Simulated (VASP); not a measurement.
# LiTlS2 (P3m1) in VASP: a series of runs

The runs below take LiTlS2 through single point, with r2SCAN, PBE.

All numbers are computed with VASP 6.6.1; they aren't measurements. Logs are shortened: lines on timing, memory, paths and dates and some standing lists are left out, and cuts for length are marked.

## (1) The cell of the first run

The structure is trigonal, space group P3m1 (No. 156). Conventional cell: a = 4.064 Å, b = 4.064 Å, c = 6.771 Å, α = 90.00°, β = 90.00°, γ = 120.00°. Li (site symmetry 3m) has 4 S at 2.41 to 2.61 Å as nearest neighbours. Around Tl (site symmetry 3m) lie 4 S at 2.42 to 2.64 Å. Around S (site symmetry 3m) lie 1 Li at 2.61 Å and 3 Tl at 2.64 Å. Around S (site symmetry 3m) lie 3 Li at 2.41 Å and 1 Tl at 2.42 Å.

The cell was built by a generator and needn't be a form met in nature.

## (2) Single point, r2SCAN (uniaxial_z strain +1.2%)

File POSCAR:

```
LiTlS2
1.0
    4.0644549405      0.0000000000      0.0000000000
   -2.0322274702      3.5199212310      0.0000000000
    0.0000000000      0.0000000000      6.7714558855
Li Tl S
1 1 2
Direct
    0.3333333333      0.6666666667     -0.0298026053
    0.6666666667      0.3333333333      0.5334260448
    0.3333333333      0.6666666667      0.3561740420
    0.6666666667      0.3333333333      0.8902025186
```

File INCAR.step1:

```
  PREC = Accurate
  ENCUT = 520
  ISMEAR = -1
  SIGMA = 0.02
  LREAL = F
  LASPH = T
  NELM = 100
  NBANDS = 22
  GGA = PE
  ALGO = Normal
  EDIFF = 1E-4
  LWAVE = T
  LCHARG = F
```

File INCAR.step2:

```
  PREC = Accurate
  ENCUT = 520
  EDIFF = 1E-7
  ISMEAR = -1
  SIGMA = 0.02
  LREAL = F
  LASPH = T
  NELM = 100
  ALGO = Normal
  ISIF = 2
  LWAVE = F
  LCHARG = T
  METAGGA = R2SCAN
  LMIXTAU = T
  LELF = T
  LVHAR = T
  NBANDS = 22
  ISTART = 1
```

File KPOINTS:

```
Automatic mesh
0
Gamma
  12 12 4
```

Potentials or basis: VASP PAW PBE potentials, release 64 (Li_sv, Tl_d, S).

Launch:

```
$ cat potpaw_PBE.64/Li_sv/POTCAR potpaw_PBE.64/Tl_d/POTCAR potpaw_PBE.64/S/POTCAR > POTCAR
$ cp INCAR.step1 INCAR
$ mpirun -np 1 vasp_std > vasp.out
$ cp INCAR.step2 INCAR
$ mpirun -np 1 vasp_std > vasp.out
```

OUTCAR:

```text
PREC = Accurate
   ENCUT = 520
   EDIFF = 1E-7
   ISMEAR = -1
   LREAL = F
   LASPH = T
   NELM = 100
   ISIF = 2
   METAGGA = R2SCAN
   ISTART = 1

 ion  position               nearest neighbor table
   1  0.333  0.667  0.970-   4 2.41   4 2.41   4 2.41   3 2.61
   2  0.667  0.333  0.533-   4 2.42   3 2.64   3 2.64   3 2.64
   3  0.333  0.667  0.356-   1 2.61   2 2.64   2 2.64   2 2.64
   4  0.667  0.333  0.890-   1 2.41   1 2.41   1 2.41   2 2.42

  LATTYP: Found a hexagonal cell.
 ALAT       =     4.0644549405
 C/A-ratio  =     1.6660181955

  Lattice vectors:

 A1 = (   4.0644549405,   0.0000000000,   0.0000000000)
 A2 = (  -2.0322274702,   3.5199212310,   0.0000000000)
 A3 = (   0.0000000000,   0.0000000000,   6.7714558855)

Analysis of symmetry for initial positions (statically):
=====================================================================
 Subroutine PRICEL returns:
 Original cell was already a primitive cell.

 Routine SETGRP: Setting up the symmetry group for a
 hexagonal supercell.

 Subroutine GETGRP returns: Found  6 space group operations
 (whereof  6 operations were pure point group operations)
 out of a pool of 24 trial point group operations.

The static configuration has the point symmetry C_3v.

Analysis of symmetry for dynamics (positions and initial velocities):
=====================================================================
 Subroutine PRICEL returns:
 Original cell was already a primitive cell.

 Routine SETGRP: Setting up the symmetry group for a
 hexagonal supercell.

 Subroutine GETGRP returns: Found  6 space group operations
 (whereof  6 operations were pure point group operations)
 out of a pool of 24 trial point group operations.

The dynamic configuration has the point symmetry C_3v.

 Subroutine INISYM returns: Found  6 space group operations
 (whereof  6 operations are pure point group operations),
 and found     1 'primitive' translations

----------------------------------------------------------------------------------------

                                     Primitive cell

  volume of cell :      96.8762

  direct lattice vectors                    reciprocal lattice vectors
     4.064454941  0.000000000  0.000000000     0.246035450  0.142048633  0.000000000
    -2.032227470  3.519921231  0.000000000     0.000000000  0.284097266  0.000000000
     0.000000000  0.000000000  6.771455885     0.000000000  0.000000000  0.147678729

  length of vectors
     4.064454941  4.064454940  6.771455885     0.284097266  0.284097266  0.147678729

  position of ions in fractional coordinates (direct lattice)
     0.333333333  0.666666667  0.970197395
     0.666666667  0.333333333  0.533426045
     0.333333333  0.666666667  0.356174042
     0.666666667  0.333333333  0.890202519

  ion indices of the primitive-cell ions
   primitive index   ion index
                 1           1
                 2           2
                 3           3
                 4           4

----------------------------------------------------------------------------------------

 KPOINTS: Automatic mesh

Automatic generation of k-mesh.
 Grid dimensions read from file:
 generate k-points for:   12   12    4

 Generating k-lattice:

  Cartesian coordinates                     Fractional coordinates (reciprocal lattice)
     0.020502954  0.011837386  0.000000000     0.083333333  0.000000000  0.000000000
     0.000000000  0.023674772  0.000000000     0.000000000  0.083333333  0.000000000
     0.000000000  0.000000000  0.036919682     0.000000000  0.000000000  0.250000000

  Length of vectors
     0.023674772  0.023674772  0.036919682

  Shift w.r.t. Gamma in fractional coordinates (k-lattice)
     0.000000000  0.000000000  0.000000000

 Subroutine IBZKPT returns following result:
 ===========================================

 Found     69 irreducible k-points:

 Following reciprocal coordinates:
            Coordinates               Weight
  0.000000  0.000000  0.000000      1.000000
  0.083333  0.000000  0.000000      6.000000
  0.166667  0.000000  0.000000      6.000000
  0.250000  0.000000  0.000000      6.000000
  0.333333  0.000000  0.000000      6.000000
  0.416667  0.000000  0.000000      6.000000
[... 16 lines left out ...]
  0.166667  0.000000  0.250000      6.000000
  0.000000  0.166667  0.250000      6.000000
 [... further k-points ...]
   k-points           NKPTS =     69   k-points in BZ     NKDIM =     69   number of bands    NBANDS=     22
   number of dos      NEDOS =    301   number of ions     NIONS =      4
   total plane-waves  NPLWV =  45000
   dimension x,y,z NGX =    30 NGY =   30 NGZ =   50
   dimension x,y,z NGXF=    60 NGYF=   60 NGZF=  100
   ions per type =               1   1   2
   NGX,Y,Z   is equivalent  to a cutoff of  12.27, 12.27, 12.28 a.u.
   NGXF,Y,Z  is equivalent  to a cutoff of  24.54, 24.54, 24.55 a.u.
 SYSTEM =  unknown system
   PREC   = accura    normal or accurate (medium, high low for compatibility)
   ISTART =      1    job   : 0-new  1-cont  2-samecut
   ICHARG =      0    charge: 1-file 2-atom 10-const
   ISPIN  =      1    spin polarized calculation?
   LNONCOLLINEAR =      F non collinear calculations
   LSORBIT =      F    spin-orbit coupling
   LASPH  =      T    aspherical Exc in radial PAW
   ENCUT  =  520.0 eV  38.22 Ry    6.18 a.u.   7.56  7.56 12.59*2*pi/ulx,y,z
   NELM   =    100;   NELMIN=  2; NELMDL=  0     # of ELM steps
   EDIFF  = 0.1E-06   stopping-criterion for ELM
   LREAL  =      F    real-space projection
   EDIFFG = 0.1E-05   stopping-criterion for IOM
   NSW    =      0    number of steps for IOM
   IBRION =     -1    ionic relax: 0-MD 1-quasi-New 2-CG
   NFREE  =      0    steps in history (QN), initial steepest desc. (CG)
   ISIF   =      2    stress and relaxation
   ISYM   =      2    0-nonsym 1-usesym 2-fastsym
   POTIM  = 0.5000    time-step for ionic-motion
   TEBEG  =    0.0;   TEEND  =   0.0 temperature during run
   PSTRESS=    0.0 pullay stress
   NELECT =      28.0000    total number of electrons
   NUPDOWN=      -1.0000    fix difference up-down
   EMIN   =  10.00;   EMAX   =-10.00  energy-range for DOS
   EFERMI =   0.00;   METHOD = LEGACY
   ISMEAR =    -1;   SIGMA  =   0.02  broadening in eV -4-tet -1-fermi 0-gaus
   EFERMI_NEDOS =   21; number of points for ismear=-14 and -15
   IALGO  =     38    algorithm
   IMIX   =      4    mixing-type and parameters
     AMIX     =   0.40;   BMIX     =  1.00
     AMIX_MAG =   1.60;   BMIX_MAG =  1.00
  volume/ion in A,a.u.               =      24.22       163.44
  Fermi-wavevector in a.u.,A,eV,Ry     =   1.082402  2.045442 15.940492  1.171593
  Thomas-Fermi vector in A             =   2.218442
   LORBIT       =      0    0 simple, 1 ext, 2 COOP (PROOUT), +10 PAW based schemes
   METAGGA = R2SCAN    functional components
   LHFCALC =     F    Hartree Fock is set to
   AEXX    =    0.0000 exact exchange contribution
   IVDW    =     0    specifies the selected vdW correction
   LEPSILON=     F    determine dielectric tensor
   LRPA    =     F    only Hartree local field effects (RPA)
 non-spin polarized calculation
  energy-cutoff  :      520.00
  volume of cell :       96.88
 maximum number of plane-waves:      2635
   NGX = 15   NGY = 15   NGZ = 25

 number of electron      28.0000005 magnetization

 Free energy of the ion-electron system (eV)
  ---------------------------------------------------
  ext. energy  EPLUGINS =         0.00000000
  ---------------------------------------------------
  free energy    TOTEN  =       -74.38546204 eV

  energy without entropy =      -74.38546166  energy(sigma->0) =      -74.38546185

 E-fermi :   2.2712     XC(G=0):  -9.0257

 val. band max:        2.0763824779   @ k =   0.0000   0.0000   0.0000
 cond. band min:       2.4363932113   @ k =   0.0000   0.0000   0.0000
 fundamental gap:      0.3600107334
 Fermi energy:         2.2711510255

 k-point     1 :       0.0000    0.0000    0.0000
  band No.  band energies     occupation
      1     -43.3441      2.00000
      2     -11.2783      2.00000
      3     -10.4417      2.00000
      4      -9.3644      2.00000
      5      -9.3644      2.00000
      6      -9.1339      2.00000
[... 14 lines left out ...]
     21      11.0311      0.00000
     22      11.2566      0.00000

 k-point     2 :       0.0833    0.0000    0.0000
  band No.  band energies     occupation
      1     -43.3441      2.00000
      2     -11.2642      2.00000
      3     -10.4350      2.00000
      4      -9.3558      2.00000
      5      -9.3344      2.00000
      6      -9.1362      2.00000
[... 14 lines left out ...]
     21      11.1711      0.00000
     22      11.2027      0.00000

 k-point     3 :       0.1667    0.0000    0.0000
  band No.  band energies     occupation
      1     -43.3440      2.00000
      2     -11.2294      2.00000
      3     -10.4159      2.00000
      4      -9.3336      2.00000
      5      -9.2515      2.00000
      6      -9.1302      2.00000
[... 14 lines left out ...]
     21      10.9847      0.00000
     22      11.6775      0.00000

 k-point     4 :       0.2500    0.0000    0.0000
  band No.  band energies     occupation
      1     -43.3438      2.00000
      2     -11.1903      2.00000
      3     -10.3883      2.00000
      4      -9.3079      2.00000
      5      -9.2043      2.00000
      6      -9.1164      2.00000
[... 14 lines left out ...]
     21      11.0143      0.00000
     22      11.9783      0.00000

 k-point     5 :       0.3333    0.0000    0.0000
  band No.  band energies     occupation
      1     -43.3436      2.00000
      2     -11.1608      2.00000
      3     -10.3589      2.00000
      4      -9.2890      2.00000
      5      -9.2109      2.00000
      6      -9.0969      2.00000
[... 14 lines left out ...]
     21      11.2479      0.00000
     22      12.3358      0.00000

 k-point     6 :       0.4167    0.0000    0.0000
  band No.  band energies     occupation
      1     -43.3435      2.00000
      2     -11.1448      2.00000
      3     -10.3366      2.00000
      4      -9.2797      2.00000
      5      -9.2209      2.00000
      6      -9.0774      2.00000
[... 14 lines left out ...]
     21      11.3523      0.00000
     22      12.7429      0.00000

 k-point     7 :       0.5000    0.0000    0.0000
  band No.  band energies     occupation
      1     -43.3435      2.00000
      2     -11.1400      2.00000
      3     -10.3283      2.00000
      4      -9.2771      2.00000
      5      -9.2248      2.00000
      6      -9.0693      2.00000
[... 324 lines left out ...]
      6      -9.1340      2.00000
[... 14 lines left out ...]
     21      10.8513      0.00000
     22      10.8515      0.00000

 k-point    21 :       0.0833    0.0000    0.2500
  band No.  band energies     occupation
      1     -43.3441      2.00000
      2     -11.2511      2.00000
      3     -10.4226      2.00000
      4      -9.3558      2.00000
      5      -9.3334      2.00000
      6      -9.1362      2.00000
[... 14 lines left out ...]
     21      10.9884      0.00000
     22      11.2079      0.00000

 k-point    22 :       0.0000    0.0833    0.2500
  band No.  band energies     occupation
      1     -43.3441      2.00000
      2     -11.2511      2.00000
      3     -10.4226      2.00000
      4      -9.3559      2.00000
      5      -9.3331      2.00000
      6      -9.1363      2.00000
[... 14 lines left out ...]
     21      11.0369      0.00000
     22      11.1732      0.00000

 k-point    23 :       0.1667    0.0000    0.2500
  band No.  band energies     occupation
      1     -43.3440      2.00000
      2     -11.2192      2.00000
      3     -10.4023      2.00000
      4      -9.3336      2.00000
      5      -9.2491      2.00000
      6      -9.1284      2.00000
[... 14 lines left out ...]
     21      11.3471      0.00000
     22      11.3995      0.00000

 k-point    24 :       0.0000    0.1667    0.2500
  band No.  band energies     occupation
      1     -43.3440      2.00000
      2     -11.2195      2.00000
      3     -10.4021      2.00000
      4      -9.3337      2.00000
      5      -9.2470      2.00000
      6      -9.1291      2.00000
[... 14 lines left out ...]
     21      11.4724      0.00000
     22      11.4991      0.00000

 [... further k-points ...]

------------------------ aborting loop because EDIFF is reached ----------------------------------------

  FORCE on cell =-STRESS in cart. coord.  units (eV):
  Direction    XX          YY          ZZ          XY          YZ          ZX
  --------------------------------------------------------------------------------------
  -------------------------------------------------------------------------------------
  Total       -0.1766993     -0.1766993     -0.4806731     -0.0000000     -0.0000000      0.0000000
  in kB       -2.9223224     -2.9223224     -7.9495607     -0.0000000     -0.0000000      0.0000000
  external PRESSURE =      -4.5980685 kB  Pullay stress =       0.0000000 kB

 VOLUME and BASIS-vectors are now :
 -----------------------------------------------------------------------------
  energy-cutoff  :      520.00
  volume of cell :       96.88
      direct lattice vectors                 reciprocal lattice vectors
     4.064454941  0.000000000  0.000000000     0.246035450  0.142048633  0.000000000
    -2.032227470  3.519921231  0.000000000     0.000000000  0.284097266  0.000000000
     0.000000000  0.000000000  6.771455885     0.000000000  0.000000000  0.147678729

 POSITION                                       TOTAL-FORCE (eV/Angst)
 -----------------------------------------------------------------------------------
     -0.00000      2.34661      6.56965         0.000000      0.000000     -0.012213
      2.03223      1.17331      3.61207         0.000000     -0.000000      0.043601
     -0.00000      2.34661      2.41182        -0.000000     -0.000000     -0.010171
      2.03223      1.17331      6.02797         0.000000     -0.000000     -0.021217
 -----------------------------------------------------------------------------------
    total drift:                                0.000000     -0.000000     -0.031636

  FREE ENERGIE OF THE ION-ELECTRON SYSTEM (eV)
  ---------------------------------------------------
  free  energy   TOTEN  =       -74.3854620386 eV

  energy  without entropy=      -74.3854616608  energy(sigma->0) =      -74.38546185
```

Run time: 5.7 min. Hardware: 1 thread of Intel Xeon 6975P-C (Granite Rapids), shared host; peak memory 0.31 GiB.

What came out:

```
Free energy            : -74.3855 eV
Largest force          : 0.044 eV/Å
Band gap on the k mesh : 0.36 eV, direct
```

Forces in eV/Å, atoms in the order of the input:
```
Li   0.000  0.000 -0.012
Tl   0.000  0.000  0.044
S    0.000  0.000 -0.010
S    0.000  0.000 -0.021
```

Caveat: the cutoff is under 1.25 times the usual one of these potentials, so pressure, stress and relaxed cells hold a basis-set (Pulay) error; the PAW data sets were made with another functional, which shifts forces and pressure a little; spin-orbit coupling is left out, which as a rule narrows the gap of such compounds by several tenths of an eV.

## (3) Single point, PBE (uniaxial_z strain +1.2%)

File INCAR:

```
PREC = Accurate ; ENCUT = 520
EDIFF = 1E-7 ; ISMEAR = -1
SIGMA = 0.02 ; LREAL = False
LASPH = True ; NELM = 100
ALGO = Fast ; ISIF = 2
LWAVE = False ; LCHARG = False
GGA = PE ; NBANDS = 22
```

KPOINTS is that of step 2.

POSCAR is that of step 2.

Potentials or basis: VASP PAW PBE potentials, release 64 (Li_sv, Tl_d, S).

Launch:

```
$ cat potpaw_PBE.64/Li_sv/POTCAR potpaw_PBE.64/Tl_d/POTCAR potpaw_PBE.64/S/POTCAR > POTCAR
$ mpirun -np 1 vasp_std > vasp.out
```

It took 2 min on 1 thread of Intel Xeon 6975P-C (Granite Rapids), shared host; peak memory 0.29 GiB.

Results (log left out):

- Free energy: -14.6516 eV
- Largest force: 0.185 eV/Å
- Band gap on the k mesh: 0.09 eV, direct

Forces on the atoms (eV/Å):
```
Li   0.000  0.000 -0.019
Tl   0.000  0.000 -0.019
S    0.000  0.000 -0.147
S    0.000  0.000  0.185
```

Levels at points of the mesh, in eV from the valence-band top:
| k point | band 10 | band 11 | band 12 | band 13 | band 14 | band 15 | band 16 | band 17 | band 18 | band 19 |
| --- | --- | --- | --- | --- | --- | --- | --- | --- | --- | --- |
| (0.00, 0.00, 0.00) | -1.22 | -1.22 | -0.65 | 0.00 | 0.00 | 0.09 | 4.78 | 5.77 | 5.77 | 6.79 |
| (0.50, 0.00, 0.00) | -3.06 | -2.12 | -1.82 | -1.72 | -0.41 | 1.85 | 4.15 | 5.71 | 6.08 | 7.75 |
| (0.00, 0.00, 0.50) | -1.96 | -1.16 | -1.16 | -0.09 | -0.09 | 1.23 | 4.89 | 5.73 | 5.73 | 6.39 |
| (0.50, 0.00, 0.50) | -2.85 | -2.01 | -1.78 | -1.24 | -0.61 | 1.60 | 3.42 | 5.59 | 6.71 | 6.78 |

Caveat: the cutoff is under 1.25 times the usual one of these potentials, so pressure, stress and relaxed cells hold a basis-set (Pulay) error; spin-orbit coupling is left out, which as a rule narrows the gap of such compounds by several tenths of an eV. A k mesh can miss the band edges.
